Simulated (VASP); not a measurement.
# Na2Te (Fm-3m) in VASP: G0W0 quasiparticle levels with LDA

Aim: the G0W0 quasiparticle levels of Na2Te with LDA.

Program: VASP 6.6.1. These are calculated values, not measurements. Logs are shortened: lines on timing, memory, paths and dates and some standing lists are left out, and cuts for length are marked.

**1. The cell of the first run**

It takes space group Fm-3m (No. 225, cubic). The conventional cell has a = 7.278 Å, b = 7.278 Å, c = 7.278 Å, α = 90.00°, β = 90.00°, γ = 90.00°. Te (site symmetry m-3m) has 8 Na at 3.15 Å within 4.1 Å. Within 4.1 Å of Na (site symmetry -43m) lie 4 Te at 3.15 Å and 6 Na at 3.64 Å.

**2. G0W0 quasiparticle levels, LDA**

POSCAR reads:

```
Na2Te
1.0
    0.0000000000      3.6390806604      3.6390806604
    3.6390806604      0.0000000000      3.6390806604
    3.6390806604      3.6390806604      0.0000000000
Te Na
1 2
Direct
    0.0000000000      0.0000000000      0.0000000000
    0.2500000000      0.2500000000      0.2500000000
    0.7500000000      0.7500000000      0.7500000000
```

INCAR.step1 reads:

```
ALGO = Normal
EDIFF = 1E-8
ENCUT = 500
GGA = CA
ISMEAR = 0
LASPH = True
LCHARG = False
LREAL = False
LWAVE = True
NELM = 100
PREC = Accurate
SIGMA = 0.01
```

INCAR.step2 reads:

```
ALGO = Exact
EDIFF = 1E-8
ENCUT = 500
GGA = CA
ISMEAR = 0
ISTART = 1
LASPH = True
LCHARG = False
LOPTICS = True
LREAL = False
LWAVE = True
NBANDS = 374
NELM = 1
PREC = Accurate
SIGMA = 0.01
```

INCAR.step3 reads:

```
ALGO = EVGW0
EDIFF = 1E-8
ENCUT = 500
ENCUTGW = 140.0
GGA = CA
ISMEAR = 0
ISTART = 1
LASPH = True
LCHARG = False
LREAL = False
LWAVE = False
NBANDS = 374
NBANDSGW = 20
NELMGW = 1
NOMEGA = 48
PREC = Accurate
PRECFOCK = Fast
SIGMA = 0.01
```

KPOINTS reads:

```
k-points
0
Gamma
  4 4 4
```

Potentials or basis: VASP PAW LDA potentials, release 64 (Te_GW, Na_sv_GW).

Run with:

```bash
$ cat potpaw_LDA.64/Te_GW/POTCAR potpaw_LDA.64/Na_sv_GW/POTCAR > POTCAR
$ cp INCAR.step1 INCAR
$ mpirun -np 1 vasp_std > vasp.out
$ cp INCAR.step2 INCAR
$ mpirun -np 1 vasp_std > vasp.out
$ cp INCAR.step3 INCAR
$ mpirun -np 1 vasp_std > vasp.out
```

OUTCAR:

```text
EDIFF = 1E-8
   ENCUT = 500
   ENCUTGW = 140.0
   GGA = CA
   ISMEAR = 0
   ISTART = 1
   LASPH = True
   LREAL = False
   NELMGW = 1
   PREC = Accurate
   PRECFOCK = Fast

 ion  position               nearest neighbor table
   1  0.000  0.000  0.000-   3 3.15   3 3.15   3 3.15   2 3.15   3 3.15   2 3.15   2 3.15   2 3.15

   2  0.250  0.250  0.250-   1 3.15   1 3.15   1 3.15   1 3.15
   3  0.750  0.750  0.750-   1 3.15   1 3.15   1 3.15   1 3.15

  LATTYP: Found a face centered cubic cell.
 ALAT       =     7.2781613208

  Lattice vectors:

 A1 = (   0.0000000000,   3.6390806604,   3.6390806604)
 A2 = (   3.6390806604,   0.0000000000,   3.6390806604)
 A3 = (   3.6390806604,   3.6390806604,   0.0000000000)

Analysis of symmetry for initial positions (statically):
=====================================================================
 Subroutine PRICEL returns:
 Original cell was already a primitive cell.

 Routine SETGRP: Setting up the symmetry group for a
 face centered cubic supercell.

 Subroutine GETGRP returns: Found 48 space group operations
 (whereof 48 operations were pure point group operations)
 out of a pool of 48 trial point group operations.

The static configuration has the point symmetry O_h .

Analysis of symmetry for dynamics (positions and initial velocities):
=====================================================================
 Subroutine PRICEL returns:
 Original cell was already a primitive cell.

 Routine SETGRP: Setting up the symmetry group for a
 face centered cubic supercell.

 Subroutine GETGRP returns: Found 48 space group operations
 (whereof 48 operations were pure point group operations)
 out of a pool of 48 trial point group operations.

The dynamic configuration has the point symmetry O_h .

 Subroutine INISYM returns: Found 48 space group operations
 (whereof 48 operations are pure point group operations),
 and found     1 'primitive' translations

----------------------------------------------------------------------------------------

                                     Primitive cell

  volume of cell :      96.3840

  direct lattice vectors                    reciprocal lattice vectors
     0.000000000  3.639080660  3.639080660    -0.137397339  0.137397339  0.137397339
     3.639080660  0.000000000  3.639080660     0.137397339 -0.137397339  0.137397339
     3.639080660  3.639080660  0.000000000     0.137397339  0.137397339 -0.137397339

  length of vectors
     5.146437225  5.146437225  5.146437225     0.237979172  0.237979172  0.237979172

  position of ions in fractional coordinates (direct lattice)
     0.000000000  0.000000000  0.000000000
     0.250000000  0.250000000  0.250000000
     0.750000000  0.750000000  0.750000000

  ion indices of the primitive-cell ions
   primitive index   ion index
                 1           1
                 2           2
                 3           3

----------------------------------------------------------------------------------------

 KPOINTS: k-points

Automatic generation of k-mesh.
 Grid dimensions read from file:
 generate k-points for:    4    4    4

 Generating k-lattice:

  Cartesian coordinates                     Fractional coordinates (reciprocal lattice)
    -0.034349335  0.034349335  0.034349335     0.250000000  0.000000000  0.000000000
     0.034349335 -0.034349335  0.034349335     0.000000000  0.250000000  0.000000000
     0.034349335  0.034349335 -0.034349335     0.000000000  0.000000000  0.250000000

  Length of vectors
     0.059494793  0.059494793  0.059494793

  Shift w.r.t. Gamma in fractional coordinates (k-lattice)
     0.000000000  0.000000000  0.000000000

 Subroutine IBZKPT returns following result:
 ===========================================

 Found      8 irreducible k-points:

 Following reciprocal coordinates:
            Coordinates               Weight
  0.000000  0.000000  0.000000      1.000000
  0.250000  0.000000  0.000000      8.000000
  0.500000  0.000000  0.000000      4.000000
  0.250000  0.250000  0.000000      6.000000
  0.500000  0.250000  0.000000     24.000000
 -0.250000  0.250000  0.000000     12.000000
  0.500000  0.500000  0.000000      3.000000
 -0.250000  0.500000  0.250000      6.000000
   k-points           NKPTS =      8   k-points in BZ     NKDIM =     64   number of bands    NBANDS=    374
   number of dos      NEDOS =    301   number of ions     NIONS =      3
   total plane-waves  NPLWV =  64000
   dimension x,y,z NGX =    40 NGY =   40 NGZ =   40
   dimension x,y,z NGXF=    80 NGYF=   80 NGZF=   80
   ions per type =               1   2
   NGX,Y,Z   is equivalent  to a cutoff of  12.92, 12.92, 12.92 a.u.
   NGXF,Y,Z  is equivalent  to a cutoff of  25.84, 25.84, 25.84 a.u.
 SYSTEM =  unknown system
   PREC   = accura    normal or accurate (medium, high low for compatibility)
   ISTART =      1    job   : 0-new  1-cont  2-samecut
   ICHARG =      0    charge: 1-file 2-atom 10-const
   ISPIN  =      1    spin polarized calculation?
   LNONCOLLINEAR =      F non collinear calculations
   LSORBIT =      F    spin-orbit coupling
   LASPH  =      T    aspherical Exc in radial PAW
   ENCUT  =  500.0 eV  36.75 Ry    6.06 a.u.   9.38  9.38  9.38*2*pi/ulx,y,z
   NELM   =     60;   NELMIN=  2; NELMDL=  0     # of ELM steps
   EDIFF  = 0.1E-07   stopping-criterion for ELM
   LREAL  =      F    real-space projection
   EDIFFG = 0.1E-06   stopping-criterion for IOM
   NSW    =      0    number of steps for IOM
   IBRION =     -1    ionic relax: 0-MD 1-quasi-New 2-CG
   NFREE  =      0    steps in history (QN), initial steepest desc. (CG)
   ISIF   =      0    stress and relaxation
   ISYM   =      3    0-nonsym 1-usesym 2-fastsym
   POTIM  = 0.5000    time-step for ionic-motion
   TEBEG  =    0.0;   TEEND  =   0.0 temperature during run
   PSTRESS=    0.0 pullay stress
   NELECT =      24.0000    total number of electrons
   NUPDOWN=      -1.0000    fix difference up-down
   EMIN   =  10.00;   EMAX   =-10.00  energy-range for DOS
   EFERMI =   0.00;   METHOD = LEGACY
   ISMEAR =     0;   SIGMA  =   0.01  broadening in eV -4-tet -1-fermi 0-gaus
   EFERMI_NEDOS =   21; number of points for ismear=-14 and -15
   IALGO  =     38    algorithm
   IMIX   =      4    mixing-type and parameters
     AMIX     =   0.40;   BMIX     =  1.00
     AMIX_MAG =   1.60;   BMIX_MAG =  1.00
  volume/ion in A,a.u.               =      32.13       216.81
  Fermi-wavevector in a.u.,A,eV,Ry     =   1.029936  1.946297 14.432627  1.060768
  Thomas-Fermi vector in A             =   2.164009
   LORBIT       =      0    0 simple, 1 ext, 2 COOP (PROOUT), +10 PAW based schemes
   GGA     = CA    functional components
   LHFCALC =     T    Hartree Fock is set to
   PRECFOCK=fast      Normal, Fast or Accurate (Low or Medium for compatibility)
   ENCUT4O =  -1.0   cutoff for four orbital integrals eV
   NKREDX  =     1    reduce k-point grid by
   NKREDY  =     1    reduce k-point grid by
   NKREDZ  =     1    reduce k-point grid by
   AEXX    =    1.0000 exact exchange contribution
   HFSCREEN=    0.0000 screening length (either q_TF or 0.3 A-1)
   HFSCREENC=   0.0000 screening length for correlation (either q_TF or 0.3 A-1)
   ENCUTFOCK=  -1.0 apply spherical cutoff to Coloumb kernel
   IVDW    =     0    specifies the selected vdW correction
   LEPSILON=     F    determine dielectric tensor
   LRPA    =     F    only Hartree local field effects (RPA)
   LRPAFORCE           =     F    calculate RPA forces
   ENCUTGW             = 140.0    cutoff for response function in eV
   ENCUTGWSOFT         = 112.0    soft cutoff for Coulomb kernel in GW response function in eV
   ENCUTLF             =  -1.0    cutoff for local field effects
   NELMGW              =     1    number of iterations in solving QP/BSE equation
   NELMHF              =     1    number of iterations in the inner HF iteration
   NKREDLFX            =     1    NKREDLFY  =   1   NKREDLFZ  =   1
 non-spin polarized calculation
 Gauss-broadening in eV      SIGMA  =   0.01
  energy-cutoff  :      500.00
  volume of cell :       96.38
 maximum number of plane-waves:      2468
 NGX is ok and might be reduce to    40
  NGX = 20; NGY = 20; NGZ = 20
   NGX = 19   NGY = 19   NGZ = 19
 maximum number of plane-waves:       380

 QP shifts <psi_nk| G(iteration)W_0 |psi_nk>: iteration 1
 for sc-GW calculations column KS-energies equals QP-energies in previous step
 and V_xc(KS)=  KS-energies - (<T + V_ion + V_H > + <T+V_H+V_ion>^1  + <V_x>^1)

 k-point   1 :       0.0000    0.0000    0.0000
  band No.  KS-energies  QP-energies   sigma(KS)   V_xc(KS)     V^pw_x(r,r')   Z            occupation Imag(sigma)

      1     -49.8005     -58.1211     -40.3316     -28.4392     -48.8591       0.6997       2.0000       0.6774
      2     -49.7975     -58.2720     -40.3378     -28.4457     -48.8664       0.7126       2.0000       0.6760
      3     -22.3868     -27.0764     -34.6631     -28.1605     -41.1795       0.7212       2.0000       0.4652
      4     -22.3868     -27.0764     -34.6631     -28.1605     -41.1795       0.7212       2.0000       0.4652
      5     -22.3868     -27.0764     -34.6631     -28.1605     -41.1795       0.7212       2.0000       0.4652
      6     -22.3666     -27.1161     -34.7243     -28.2159     -41.2442       0.7297       2.0000       0.4629
[... 12 lines left out ...]
     19       9.3044       9.9049      -5.6415      -6.4063      -1.7145       0.7851       0.0000      -0.6184
     20       9.3044       9.9049      -5.6415      -6.4063      -1.7145       0.7851       0.0000      -0.6184

 k-point   2 :       0.2500    0.0000    0.0000
  band No.  KS-energies  QP-energies   sigma(KS)   V_xc(KS)     V^pw_x(r,r')   Z            occupation Imag(sigma)

      1     -49.8000     -58.1395     -40.3324     -28.4402     -48.8601       0.7013       2.0000       0.6771
      2     -49.7979     -58.2683     -40.3368     -28.4447     -48.8653       0.7123       2.0000       0.6762
      3     -22.3842     -27.0982     -34.6704     -28.1669     -41.1872       0.7248       2.0000       0.4651
      4     -22.3842     -27.0982     -34.6704     -28.1669     -41.1872       0.7248       2.0000       0.4651
      5     -22.3842     -27.0982     -34.6704     -28.1669     -41.1872       0.7248       2.0000       0.4651
      6     -22.3699     -27.1007     -34.7138     -28.2059     -41.2329       0.7269       2.0000       0.4640
[... 12 lines left out ...]
     19       8.4164       9.0750      -5.7603      -6.6009      -1.8992       0.7836       0.0000      -0.5217
     20      11.3394      12.4223      -7.4427      -8.8271      -3.0383       0.7822       0.0000      -0.7036
[... 102 lines left out ...]
      3     -22.3953     -27.0694     -34.6322     -28.1280     -41.1445       0.7186       2.0000       0.4726
      4     -22.3908     -27.0719     -34.6494     -28.1466     -41.1643       0.7199       2.0000       0.4663
      5     -22.3908     -27.0719     -34.6494     -28.1466     -41.1643       0.7199       2.0000       0.4663
      6     -22.3638     -27.1214     -34.7310     -28.2245     -41.2519       0.7312       2.0000       0.4626
[... 12 lines left out ...]
     19      10.6039      11.5136      -7.8544      -9.0243      -3.7061       0.7775       0.0000      -0.5771
     20      10.6039      11.5136      -7.8544      -9.0243      -3.7061       0.7775       0.0000      -0.5771

 k-point   8 :      -0.2500    0.5000    0.2500
  band No.  KS-energies  QP-energies   sigma(KS)   V_xc(KS)     V^pw_x(r,r')   Z            occupation Imag(sigma)

      1     -49.7990     -58.1440     -40.3338     -28.4425     -48.8619       0.7018       2.0000       0.6765
      2     -49.7990     -58.1440     -40.3338     -28.4425     -48.8619       0.7018       2.0000       0.6765
      3     -22.3931     -27.0706     -34.6410     -28.1373     -41.1546       0.7192       2.0000       0.4694
      4     -22.3931     -27.0706     -34.6410     -28.1373     -41.1546       0.7192       2.0000       0.4694
      5     -22.3774     -27.0979     -34.6904     -28.1854     -41.2082       0.7257       2.0000       0.4645
      6     -22.3774     -27.0979     -34.6904     -28.1854     -41.2082       0.7257       2.0000       0.4645
[... 12 lines left out ...]
     19      10.6337      11.5414      -7.8583      -9.0260      -3.7023       0.7773       0.0000      -0.5777
     20      10.6631      11.5395      -6.8164      -7.9267      -2.7656       0.7892       0.0000      -0.6097
```

It took 39 min on 1 thread of Intel Xeon 8259CL, shared host; peak memory 1.4 GiB.

Results:

| Property | Result |
| --- | --- |
| Quasiparticle gap | 3.51 eV |
| Least direct quasiparticle gap | 3.51 eV |
| Band gap of the starting levels on the mesh | 1.89 eV |
| Least direct gap of the starting levels on the mesh | 1.89 eV |

Caveat: the k points lie up to 0.37 Å⁻¹ apart; bands, screening cutoff and mesh are small and nothing is extrapolated, so the quasiparticle values aren't converged; spin-orbit coupling is left out, which moves the levels of the heavy elements.
